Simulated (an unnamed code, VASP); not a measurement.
## Cross-check of W (W(111) monolayer) between VASP and the unnamed code

Aim: how closely do two programs agree when they are given the same cell, functional and k mesh? The cell is taken from a series of runs on this material, whose earlier steps may have relaxed, scaled, displaced or heated it; both programs get it as it stands.

Main program and level: unnamed code; plane waves, with VASP 6.6.1 beside it; PBE.

## (1) Starting point

The cell holds 1 atom: 1 W. Its edges and angles: a = 4.469 Å, b = 4.469 Å, c = 18.000 Å, α = 90.0°, β = 90.0°, γ = 60.0°. Vacuum lies along c.

## (2) the unnamed code: single point, PBE, pair 1

The unnamed code runs on its default PAW (the set named soft_2) files.

A single point takes one fixed geometry, so differences don't come from the geometry; what else differs is listed under the comparison.

input.yaml

```yaml
crystal:
  lattice:
    - [4.4689148571, 0.0, 0.0]
    - [2.2344574285, 3.8701937936, 0.0]
    - [0.0, 0.0, 18.0]
  atoms:
    - { symbol: W, position: [0.6666666667, 0.6666666667, 0.5] }
kpoints:
  mp_grid: { grid: [11, 11, 1] }
hamiltonian:
  xc: pbe
scf:
  occupations: { method: fermi_dirac, width: 0.1 }
  convergence: { dr2_threshold: 1.0e-09 }
efield:
  axis: 3
  dipole_correction: true
  ramp_position: 0.97
  ramp_width: 0.06
output:
  write_potential: true
  write_density: true
  volumetric_format: npy
  elf: true
```

Command:

```sh
> dft run input.yaml --threads 2 --pin off --max-ram 3072MiB --backend cpu --events-out ev --progress --plain --runs-dir out
```

Numbers of over 12 decimals in the logs are rounded to 6 here.

The program printed:

```text
Engine: dft, aarch64-unknown-linux-gnu
Pseudopotentials: kind: paw
Pseudopotential: W, paw, valence charge 14, recommended cutoff 420 eV (normal), W.paw
Functional definition: PBE
  parameter kappa = 0.804
  parameter beta = 0.066725
  exchange = pbe_x(kappa = kappa, mu = beta*pi^2/3)
  correlation = pbe_c(beta = beta)
Crystal: 1 atoms, lattice volume = 311.320 Å³
Basis set: ecut = 420 eV, 6115 PW (Γ)
Bands: 11, of which v1, the nominal top of the filled ones, is band 7 counted from 1 (6 counted from 0)
Symmetry: 12 space group operations
k-points: 16 of 121
Non-local potential: W, projectors of the file, l = 0: 3, l = 1: 2, l = 2: 2, l = 3: 1
PAW form: soft (Blöchl's): semilocal exchange-correlation on the pseudo side does not see the compensation charge
PAW one-centre angular grid: W, 590 points (default); XC on 64 Gauss nodes
Initial density: superposition of atomic densities (neutral atoms: chi_scale 0, normalization atom), corrected by the library's trained network
Initial wavefunctions: pseudopotential atomic-orbital guess
Functional: x = pbe(κ = 0.804, μ = 0.219515), c = pbe(β = 0.066725)
SCF iter   1: F=—  HF=-10374.917710 eV  |F-HF|=—  |Δ(HF+E_count)|=         —  Δρ=4.07e-3  dr2=6.48e-2  ethr=1.77e-3  p=0.000 e·Å  D=2.71e-17 V/Å  ΔV_dip=-0.00 eV  dr2_dipole=5.11e-12  V_vac-E_F(+/−)=4.40/4.40 eV  ⟨swp⟩=5.3  Hψ=958  notcnv=0
efield: sawtooth ramp at fractional position 0.9700 (set: `efield.ramp_position`, or a place that a band, a saddle search or an elastic batch's reference lends), width 0.0600; the density the first Hamiltonian is built on has a dipole p = 0.000 e·Å; the dipole correction subtracts the counter field D = 2.71e-17 V/Å, which shifts the + side's vacuum level by -0.00 eV against the − side's; the planar-averaged density in the ramp window peaks in size at 1.6e-5 e/Å³
preconditioner: auto → LDOS  [metal: Δε(μ)=0.026 eV  Ē_g=1.375 eV  σ=0.100 eV  W_gap=0.07  n_scr=14 (ndim 8)  ℏωp=5.2 eV  f_vac=0.720  D(μ)=14.16/eV (n_scr^D=112)  β→1.0]
SCF iter   2: F=—  HF=-10374.970446 eV  |F-HF|=—  |Δ(HF+E_count)|=   5.27e-2  Δρ=1.30e-2  dr2=4.58e-1  ethr=4.63e-4  p=-0.000 e·Å  D=-6.90e-6 V/Å  ΔV_dip=0.00 eV  dr2_dipole=6.30e-10  V_vac-E_F(+/−)=4.87/4.87 eV  ⟨swp⟩=2.9  Hψ=460  notcnv=0  recentre
SCF iter   3: F=—  HF=-10374.912257 eV  |F-HF|=—  |Δ(HF+E_count)|=   5.82e-2  Δρ=1.69e-3  dr2=1.35e-2  ethr=4.63e-4  p=-0.000 e·Å  D=-8.44e-7 V/Å  ΔV_dip=0.00 eV  dr2_dipole=1.55e-12  V_vac-E_F(+/−)=4.65/4.65 eV  ⟨swp⟩=2.9  Hψ=315  notcnv=0
SCF iter   4: F=—  HF=-10374.912353 eV  |F-HF|=—  |Δ(HF+E_count)|=   9.61e-5  Δρ=1.96e-4  dr2=2.30e-4  ethr=9.64e-5  p=-0.000 e·Å  D=-1.36e-6 V/Å  ΔV_dip=0.00 eV  dr2_dipole=2.37e-11  V_vac-E_F(+/−)=4.89/4.89 eV  ⟨swp⟩=1.8  Hψ=241  notcnv=0
SCF iter   5: F=—  HF=-10374.912603 eV  |F-HF|=—  |Δ(HF+E_count)|=   2.50e-4  Δρ=7.12e-5  dr2=1.91e-5  ethr=1.64e-6  p=-0.000 e·Å  D=-2.00e-8 V/Å  ΔV_dip=0.00 eV  dr2_dipole=1.63e-11  V_vac-E_F(+/−)=4.89/4.89 eV  ⟨swp⟩=2.0  Hψ=237  notcnv=0
SCF iter   6: F=—  HF=-10374.912603 eV  |F-HF|=—  |Δ(HF+E_count)|=   4.62e-7  Δρ=2.28e-5  dr2=2.30e-6  ethr=1.37e-7  p=-0.000 e·Å  D=-2.14e-7 V/Å  ΔV_dip=0.00 eV  dr2_dipole=3.97e-12  V_vac-E_F(+/−)=4.89/4.89 eV  ⟨swp⟩=2.7  Hψ=260  notcnv=0
SCF iter   7: F=—  HF=-10374.912608 eV  |F-HF|=—  |Δ(HF+E_count)|=   5.93e-6  Δρ=7.18e-6  dr2=4.31e-7  ethr=1.64e-8  p=0.000 e·Å  D=1.51e-7 V/Å  ΔV_dip=-0.00 eV  dr2_dipole=9.97e-12  V_vac-E_F(+/−)=4.89/4.89 eV  ⟨swp⟩=2.1  Hψ=221  notcnv=0
SCF iter   8: F=—  HF=-10374.912639 eV  |F-HF|=—  |Δ(HF+E_count)|=   3.04e-5  Δρ=2.54e-6  dr2=3.63e-8  ethr=3.08e-9  p=-0.000 e·Å  D=-1.35e-7 V/Å  ΔV_dip=0.00 eV  dr2_dipole=9.16e-12  V_vac-E_F(+/−)=4.89/4.89 eV  ⟨swp⟩=2.5  Hψ=285  notcnv=0
SCF iter   9: F=—  HF=-10374.912639 eV  |F-HF|=—  |Δ(HF+E_count)|=   1.23e-9  Δρ=9.14e-7  dr2=2.40e-9  ethr=2.60e-10  p=0.000 e·Å  D=1.67e-7 V/Å  ΔV_dip=-0.00 eV  dr2_dipole=9.21e-12  V_vac-E_F(+/−)=4.89/4.89 eV  ⟨swp⟩=2.5  Hψ=266  notcnv=0
SCF iter  10: F=-10374.912639 eV  HF=-10374.912639 eV  |F-HF|=9.82e-11  |Δ(HF+E_count)|=   2.91e-9  Δρ=1.64e-7  dr2=1.21e-10  ethr=7.14e-12  p=-0.000 e·Å  D=-1.37e-7 V/Å  ΔV_dip=0.00 eV  dr2_dipole=6.40e-12  V_vac-E_F(+/−)=4.89/4.89 eV  ⟨swp⟩=2.2  Hψ=370  notcnv=0
SCF 1 converged in 10 iterations: F = -10374.912639 eV  dr2 = 1.21e-10
  greatest PAW one-centre occupation: 0.999 electrons in one spin orbital (limit 2), on the W atom at site 0 (counted from 0), in its partial waves of l = 0
WARN: The output density's exchange-correlation potential varies sharply where the density is thin. Do not read a vacuum level from v_tot or v_xc, or from such a field of the output density. On a cell that repeats whose density bears no net charge and no dipole along the vacuum's axis use v_es (v_loc + v_h of the components); under efield.dipole_correction with no amplitude use v_es + v_field, which holds any externa [...]
SCF converged after 10 iterations
Free energy (F): -10374.912639 eV
Harris-Foulkes:  -10374.912639 eV  (|F-HF|=9.82e-11)
Internal energy: -10374.474664 eV  (E = F + TS)
E sigma→0 (E₀):  -10374.693652 eV
Entropy (-TS):   -0.437975 eV (-437.975 meV/atom)
Fermi energy:    -3.324996 eV
Dipole field:    D = 0.000003 V/Å  (p = 0.000004 e·Å, saw-weighted, corrected)
Work function:   Φ+ = 4.8854 eV   Φ− = 4.8854 eV
Levels:          The Fermi level and band energies are counted from a zero that moves with the ramp; work functions are not
--- Per-component energies (eV) ---
  E_band       = -430.897930
  E_kinetic    = 434.069225
  E_local      = -3886.340985  (includes V_loc(G=0)·N_el)
  E_nonlocal   = 7.610821
  E_hartree    = 1681.006001
  E_xc         = -255.142477
  E_vxc        = -223.010569  (∫ρ·V_xc dr)
  E_paw        = -8563.146670  (= ΣΔE_a)
  E_vpaw       = -125.238279  (= ΣTr[D̂ρ^β])
  E_aug_tail   = -0.000062  (compensation charges beyond the density's cutoff)
  E_efield     = 0.000000  (sawtooth field / dipole correction)
  E_vefield    = 0.000000  (∫n·V_field dr)
  E_ewald      = 207.469483
  E_smearing   = -0.437975  (= −TS)
  E_closure    = -0.000000  (closes the sum)
  Σ components = -10374.912639   (vs F -10374.912639, Δ=0.00e0)
--- Band table (eV; the first three rows and the last of 16) ---
  k-point 0: bands = [... 3 lower, -42.0384, -5.8183, -3.4141, -3.3888, -3.3888, -3.0381, -3.0381, -1.1294]
  k-point 1: bands = [... 3 lower, -42.0385, -5.7253, -3.4145, -3.3992, -3.3487, -3.0902, -3.0454, -1.0065]
  k-point 2: bands = [... 3 lower, -42.0387, -5.4551, -3.4684, -3.3634, -3.2366, -3.2105, -3.0651, -0.6762]
  k-point 15: bands = [... 3 lower, -42.0404, -3.7213, -3.4144, -3.3961, -3.3071, -3.3024, -2.8770, -0.5578]
```

Wall time 14 s (2 threads of Arm Neoverse N1, shared host).

The column dr2 measures how far the density is from self-consistency, as an energy; F and HF (Harris–Foulkes) agree once it is small.

## (3) VASP: single point, PBE, pair 1

The same cell, functional, mesh and smearing now go to VASP, with its own data sets.

Lines of VASP's logs that name or quote its potential files are left out.

INCAR

```
SYSTEM = W
PREC = Accurate
ENCUT = 520
EDIFF = 1E-06
NELM = 120
ISMEAR = -1
SIGMA = 0.1
LREAL = .FALSE.
ALGO = Normal
GGA = PE
NBANDS = 9
LASPH = .TRUE.
LORBIT = 11
LWAVE = .FALSE.
LCHARG = .FALSE.
ISIF = 2
LDIPOL = .TRUE.
IDIPOL = 3
DIPOL = 0.5 0.5 0.5
LVHAR = .TRUE.
GGA_COMPAT = .FALSE.
NELMDL = -8
KPAR = 2
```

POSCAR

```
W
1.0
    4.4689148571      0.0000000000      0.0000000000
    2.2344574285      3.8701937936      0.0000000000
    0.0000000000      0.0000000000     18.0000000000
W
1
Direct
    0.6666666667      0.6666666667      0.5000000000
```

KPOINTS

```
Automatic mesh
0
Gamma
11 11 1
0 0 0
```

PAW data sets: W (PBE family, release 64).

Command:

```sh
> mpirun -np 2 vasp_std
```

The program printed:

```text
[banner, memory and clock lines left out]
running    2 mpi-ranks, on    1 nodes
 distrk:  each k-point on    1 cores,    2 groups
 distr:  one band on    1 cores,    1 groups

 POSCAR found type information on POSCAR W
 POSCAR found :  1 types and       1 ions
 LDA part: xc-table for (Slater+PW92), standard interpolation
 POSCAR, INCAR and KPOINTS ok, starting setup
 FFT: planning ... GRIDC
 FFT: planning ... GRID_SOFT
 FFT: planning ... GRID
 WAVECAR not read
 entering main loop
       N       E                     dE             d eps       ncg     rms          rms(c)
DAV:   1     0.149315495206E+02    0.14932E+02   -0.13256E+03   288   0.386E+02
DAV:   2    -0.888509383021E+00   -0.15820E+02   -0.14679E+02   539   0.340E+01
DAV:   3    -0.353196133370E+01   -0.26435E+01   -0.25130E+01   427   0.207E+01
DAV:   4    -0.363343241664E+01   -0.10147E+00   -0.94482E-01   323   0.460E+00
DAV:   5    -0.363580593962E+01   -0.23735E-02   -0.23681E-02   339   0.691E-01
DAV:   6    -0.363588015375E+01   -0.74214E-04   -0.74203E-04   346   0.109E-01
DAV:   7    -0.363588282377E+01   -0.26700E-05   -0.26699E-05   372   0.185E-02
DAV:   8    -0.363588291544E+01   -0.91671E-07   -0.91489E-07   235   0.258E-03    0.339E+00
DAV:   9    -0.305940805712E+01    0.57647E+00   -0.24236E+00   373   0.552E+00    0.119E+00
DAV:  10    -0.303576458301E+01    0.23643E-01   -0.15835E-01   341   0.134E+00    0.636E-01
DAV:  11    -0.303328668239E+01    0.24779E-02   -0.20130E-02   376   0.363E-01    0.408E-01
DAV:  12    -0.303356058483E+01   -0.27390E-03   -0.25189E-03   334   0.189E-01    0.513E-02
DAV:  13    -0.303386140281E+01   -0.30082E-03   -0.13882E-04   336   0.546E-02    0.314E-02
DAV:  14    -0.303405351127E+01   -0.19211E-03   -0.52309E-05   311   0.343E-02    0.121E-02
DAV:  15    -0.303415276360E+01   -0.99252E-04   -0.20524E-05   302   0.208E-02    0.372E-03
DAV:  16    -0.303422504716E+01   -0.72284E-04   -0.15517E-05   301   0.139E-02    0.198E-03
DAV:  17    -0.303423890144E+01   -0.13854E-04   -0.17398E-06   301   0.476E-03    0.168E-03
DAV:  18    -0.303424646807E+01   -0.75666E-05   -0.40406E-06   292   0.565E-03    0.939E-04
DAV:  19    -0.303424662049E+01   -0.15242E-06   -0.56576E-08   273   0.969E-04
   1 F= -.30342466E+01 E0= -.28126886E+01  d E =-.443116E+00
```

From OUTCAR (step 3):

```text
ion  position               nearest neighbor table
   1  0.667  0.667  0.500-

  LATTYP: Found a hexagonal cell.
 ALAT       =     4.4689148571
 C/A-ratio  =     4.0278234372

 Subroutine GETGRP returns: Found 24 space group operations
 (whereof 12 operations were pure point group operations)

The static configuration has the point symmetry D_3h.
 The point group associated with its full space group is D_6h.

 Found     16 irreducible k-points:

   k-points           NKPTS =     16   k-points in BZ     NKDIM =     16   number of bands    NBANDS=      9

   dimension x,y,z NGX =    36 NGY =   36 NGZ =  140
   dimension x,y,z NGXF=    72 NGYF=   72 NGZF=  280

   ENCUT  =  520.0 eV  38.22 Ry    6.18 a.u.   8.31  8.31 33.47*2*pi/ulx,y,z

   NELECT =       6.0000    total number of electrons

 k-points in reciprocal lattice and weights: Automatic mesh
   0.00000000  0.00000000  0.00000000       0.008
   0.09090909  0.00000000  0.00000000       0.050
   0.18181818  0.00000000  0.00000000       0.050
   0.27272727 -0.00000000  0.00000000       0.050
   0.36363636  0.00000000  0.00000000       0.050
   0.45454545  0.00000000  0.00000000       0.050
   0.18181818  0.09090909  0.00000000       0.050
   0.27272727  0.09090909  0.00000000       0.099
   0.36363636  0.09090909  0.00000000       0.099
[...]
-0.45454545  0.27272727  0.00000000       0.050
  -0.36363636  0.27272727  0.00000000       0.050

 dipolmoment           0.000000      0.000000      0.000000 electrons x Angstroem

 average (electrostatic) potential at core
       1 -50.4899

 E-fermi :  -4.1052

 k-point     1 :       0.0000    0.0000    0.0000
  band No.  band energies     occupation
      1      -6.5562      2.00000
      2      -4.1923      1.40953
      3      -4.1708      1.31640
      4      -4.1708      1.31640
      5      -3.8253      0.11471
      6      -3.8253      0.11471
      7      -1.8694      0.00000
      8       0.4981      0.00000
      9       1.1960      0.00000

 k-point     2 :       0.0909    0.0000    0.0000
  band No.  band energies     occupation
      1      -6.4634      2.00000
      2      -4.1953      1.42202
      3      -4.1782      1.34954
      4      -4.1312      1.12924
      5      -3.8760      0.18349
      6      -3.8325      0.12279
      7      -1.7477      0.00000
      8       0.5744      0.00000
      9       1.2809      0.00000

 k-point     3 :       0.1818    0.0000    0.0000
  band No.  band energies     occupation
      1      -6.1939      2.00000
      2      -4.2481      1.61323
      3      -4.1428      1.18555
      4      -4.0207      0.60080
      5      -3.9935      0.49307
      6      -3.8518      0.14700
      7      -1.4192      0.00000
      8       0.7901      0.00000
      9       1.5320      0.00000

  Total       -3.7212077     -3.7212077     -0.0058233      0.0000000      0.0000000      0.0000000
  in kB      -19.1508120    -19.1508120     -0.0299689      0.0000000      0.0000000      0.0000000
  external PRESSURE =     -12.7771977 kB  Pullay stress =       0.0000000 kB

  energy-cutoff  :      520.00
  volume of cell :      311.32
      direct lattice vectors                 reciprocal lattice vectors
     4.468914857  0.000000000  0.000000000     0.223767969 -0.129192497  0.000000000
     2.234457428  3.870193794  0.000000000     0.000000000  0.258384994  0.000000000
     0.000000000  0.000000000 18.000000000     0.000000000  0.000000000  0.055555556

 POSITION                                       TOTAL-FORCE (eV/Angst)
 -----------------------------------------------------------------------------------
      4.46891      2.58013      9.00000         0.000000      0.000000      0.000000
 -----------------------------------------------------------------------------------
    total drift:                               -0.000000     -0.000000      0.000000

  FREE ENERGIE OF THE ION-ELECTRON SYSTEM (eV)
  ---------------------------------------------------
  free  energy   TOTEN  =        -3.0342466205 eV

  energy  without entropy=       -2.5911305650  energy(sigma->0) =       -2.81268859

 vacuum level on the upper side and lower side of the slab         0.798         0.798

 total charge
# of ion       s       p       d       tot
------------------------------------------
    1        0.716   0.023   3.402   4.141

[... 3 further parts left out ...]
```

## (4) Comparison

Known differences besides the potentials themselves: the data sets hold 14 valence electrons in the unnamed code (on its default PAW (the set named soft_2) files) and 6 in VASP; the cutoff is 420 eV in the unnamed code and 520 eV in VASP. Total energies have different zeros and are not compared.

Both answers:

```
                                   quantity  unnamed  VASP  difference
 work function, lower of the two faces (eV)    4.89  4.90       -0.02
work function, higher of the two faces (eV)    4.89  4.90       -0.02
```

Where the cell holds vacuum, a pressure given here is an average over it and none of the material.

## (5) VASP: single point, PBE, pair 2

With cell and atoms fixed, the geometry can't cause a difference; cores, projectors, grids and the points listed under the comparison can. This pair takes another cell of the material, with 2 atoms against 1 for the pair before.

Edit INCAR of step 3 so:

```diff
@@ -10,3 +10,3 @@
 GGA = PE
-NBANDS = 9
+NBANDS = 12
 LASPH = .TRUE.
```

POSCAR

```
W
1.0
    4.4689148571      0.0000000000      0.0000000000
    2.2344574285      3.8701937936      0.0000000000
    0.0000000000      0.0000000000     18.9122134253
W
2
Direct
    0.6666666666      0.6666666667      0.4758829544
    1.0000000000      0.0000000001      0.5241170456
```

KPOINTS is that of step 3.

Command:

```sh
> mpirun -np 2 vasp_std
```

The program printed:

```text
[banner, memory and clock lines left out]
running    2 mpi-ranks, on    1 nodes
[...]
LDA part: xc-table for (Slater+PW92), standard interpolation
 POSCAR, INCAR and KPOINTS ok, starting setup
[...]
entering main loop
       N       E                     dE             d eps       ncg     rms          rms(c)
DAV:   1     0.451031816347E+02    0.45103E+02   -0.30433E+03   384   0.643E+02
DAV:   2    -0.808882968963E+01   -0.53192E+02   -0.49520E+02   736   0.837E+01
DAV:   3    -0.181307322043E+02   -0.10042E+02   -0.95568E+01   516   0.449E+01
DAV:   4    -0.185573200730E+02   -0.42659E+00   -0.42026E+00   624   0.105E+01
[...]
DAV:  22    -0.171618626530E+02   -0.65504E-05   -0.47478E-07   596   0.216E-03    0.210E-04
DAV:  23    -0.171618658736E+02   -0.32205E-05   -0.14296E-07   396   0.125E-03    0.157E-04
DAV:  24    -0.171618662464E+02   -0.37283E-06   -0.16740E-08   320   0.453E-04
   1 F= -.17161866E+02 E0= -.17060459E+02  d E =-.202814E+00
```

From OUTCAR (step 5):

```text
  Total      -11.9278613    -11.9278613     -1.5975628      0.0000000      0.0000000      0.0000000
  in kB      -58.4246353    -58.4246353     -7.8251265      0.0000000      0.0000000      0.0000000
  external PRESSURE =     -41.5581324 kB  Pullay stress =       0.0000000 kB

 POSITION                                       TOTAL-FORCE (eV/Angst)
 -----------------------------------------------------------------------------------
      4.46891      2.58013      9.00000         0.000000      0.000000      1.735065
      0.00000      0.00000      9.91221        -0.000000     -0.000000     -1.735065
 -----------------------------------------------------------------------------------
    total drift:                                0.000000     -0.000000      0.000000

  FREE ENERGIE OF THE ION-ELECTRON SYSTEM (eV)
  ---------------------------------------------------
  free  energy   TOTEN  =       -17.1618662464 eV

  energy  without entropy=      -16.9590521713  energy(sigma->0) =      -17.06045921

[... 3 further parts left out ...]
[key lines of the parts left out:]
E-fermi :  -3.0437
```

## (6) the unnamed code: single point, PBE, pair 2

The same cell, functional, mesh and smearing now go to the unnamed code, which takes its cutoff from its data sets.

The cell is taken from a series of runs on this material, whose earlier steps may have relaxed, scaled, displaced or heated it; both programs get it as it stands.

input.yaml, the sections that differ from step 2:

```yaml
crystal:
  lattice:
    - [4.4689148571, 0.0, 0.0]
    - [2.2344574285, 3.8701937936, 0.0]
    - [0.0, 0.0, 18.9122134253]
  atoms:
    - { symbol: W, position: [0.6666666667, 0.6666666667, 0.4758829544] }
    - { symbol: W, position: [0.0, 0.0, 0.5241170456] }
output:
  write_potential: true
  write_density: true
  volumetric_format: npy
# kpoints, hamiltonian, scf, efield: as in step 2
```

Command:

```sh
> dft run input.yaml --threads 2 --pin off --max-ram 3072MiB --backend cpu --events-out ev --progress --plain --runs-dir out
```

The program printed:

```text
[...]
Crystal: 2 atoms, lattice volume = 327.097 Å³
Basis set: ecut = 420 eV, 6441 PW (Γ)
Bands: 18, of which v1, the nominal top of the filled ones, is band 14 counted from 1 (13 counted from 0)
Symmetry: 6 space group operations
k-points: 16 of 121 (time reversal used)
[...]
k-point 0: bands = [... 10 lower, -2.6325, -2.4620, -2.4620, -1.7891, -1.3647, -0.7596, 0.2639, 0.2639]
  k-point 1: bands = [... 10 lower, -2.6949, -2.4416, -2.3138, -1.7069, -1.3352, -0.6951, 0.1171, 0.1918]
  k-point 2: bands = [... 10 lower, -2.7207, -2.4926, -2.0530, -1.6372, -1.2993, -0.5299, -0.0622, 0.0208]
  k-point 15: bands = [... 10 lower, -3.0933, -2.3272, -2.2858, -1.8727, -1.1499, -0.3370, -0.2221, 0.8633]
[key lines of the parts left out:]
SCF converged after 9 iterations
Free energy (F): -20760.892408 eV
Fermi energy:    -1.584376 eV
Dipole field:    D = -0.000003 V/Å  (p = -0.000006 e·Å, saw-weighted, corrected)
Work function:   Φ+ = 4.1729 eV   Φ− = 4.1729 eV
```

Wall time 15 s (2 threads of Arm Neoverse N1, shared host).

## (7) Comparison

What differs besides the data sets and the points named for the pairs above, as far as they apply: the data sets hold 28 valence electrons in the unnamed code (on its default PAW (the set named soft_2) files) and 12 in VASP. Total energies have different zeros and are not compared.

Compared:

```csv
quantity,unnamed code,VASP,difference
"work function, lower of the two faces (eV)",4.17,4.19,-0.02
"work function, higher of the two faces (eV)",4.17,4.19,-0.02
```

Where the cell holds vacuum, a pressure given here is an average over it and none of the material.

(Part 1 of 2 ends here.)

[Lines on the potential files, build, host, timing and source positions are cut from VASP's logs without a mark.]

[Logs are printed without paths, hosts, clocks, repeated set-up lines and the standing remarks that a program may print on its own settings, such as how far it seeks lower states.]

[Hosts, paths, dates, database ids (printed as entryN), source tags and the programs' standing remarks are cut or masked in the printed files.]

[VASP runs that did not converge can be left out without a line of their own.]
